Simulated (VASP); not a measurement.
## Mg3SiC (an interface model): relaxation of the atoms with PBE+D3(BJ)

The system is Mg3SiC (an interface model).

```
Mg Si C
1.0
     3.13437    0.00000    0.00000
    -1.56719    2.71444    0.00000
     0.00000    0.00000   21.98596
Mg Si C
3 1 1
Direct
  0.66667 0.33333 0.31839
  0.33333 0.66667 0.43405
  0.66667 0.33333 0.54971
  0.66667 0.33333 0.68161
  0.00000 0.00000 0.68161
```

The cell was built by a generator and needn't be a form met in nature.

| Quantity | Value |
| --- | --- |
| Program | VASP 6.6.1 |
| Task | relaxation of the atoms |
| Functional | PBE |
| Dispersion | D3(BJ) |
| Potentials or basis | VASP PAW PBE potentials, release 64 (Mg, Si, C) |
| Cutoff | 520 eV |
| k mesh | 12 × 12 × 1 |
| Occupations | methfessel-paxton, width 0.1 eV |
| Spin | no spin polarisation |
| Dipole correction | yes |
| Atoms held fixed (from 0) | [0] |
| Further INCAR settings | ALGO = Normal; EDIFF = 1e-07; IBRION = 2; EDIFFG = -0.02; NSW = 90 |

```
Energy gained by relaxing  : 13.6 meV/atom
Ionic steps                : 17
Band gap on the k mesh     : none (metal or under the smearing width)
Dispersion energy per atom : -0.214 eV
```

The path:
```tsv
step	energy change (eV)	largest force (eV/Å)	pressure (GPa)
1	0.0000	0.3126	-0.50
2	-0.0066	0.2598	-0.51
3	-0.0185	0.1608	-0.54
4	-0.0196	0.2283	-0.55
5	-0.0244	0.1849	-0.57
6	-0.0334	0.1392	-0.62
7	-0.0284	0.2440	-0.65
8	-0.0350	0.1563	-0.64
9	-0.0402	0.1946	-0.68
10	-0.0431	0.2558	-0.74
11	-0.0465	0.2448	-0.77
12	-0.0553	0.2021	-0.88
13	-0.0640	0.1253	-1.06
14	-0.0673	0.0462	-1.10
15	-0.0675	0.0482	-1.11
16	-0.0679	0.0284	-1.12
17	-0.0680	0.0171	-1.12
```

Final structure:
```xyz
5
Lattice="3.1344 0.0000 0.0000 -1.5672 2.7144 0.0000 0.0000 0.0000 21.9860" Properties=species:S:1:pos:R:3 pbc="T T T"
Mg    1.5672    0.9048    7.0000
Mg    0.0000    1.8096    9.5836
Mg    1.5672    0.9048   12.1363
Si    1.5672    0.9048   15.4239
C     3.1344    0.0000   15.4689
```

Levels at points of the mesh, in eV from the Fermi level:
| k point | band 4 | band 5 | band 6 | band 7 | band 8 | band 9 | band 10 | band 11 |
| --- | --- | --- | --- | --- | --- | --- | --- | --- |
| (0.00, 0.00, 0.00) | -4.99 | -3.00 | -3.00 | -2.99 | -0.81 | 1.46 | 2.74 | 3.36 |
| (0.50, 0.00, 0.00) | -2.58 | -1.73 | -1.65 | -0.79 | -0.19 | 0.51 | 1.53 | 2.10 |

Run time: 12 min on 2 MPI ranks on Intel(R) Xeon(R) Platinum 8375C CPU @ 2.90GHz (Ice Lake), with other jobs on the host, peak memory 0.33 GiB a rank.
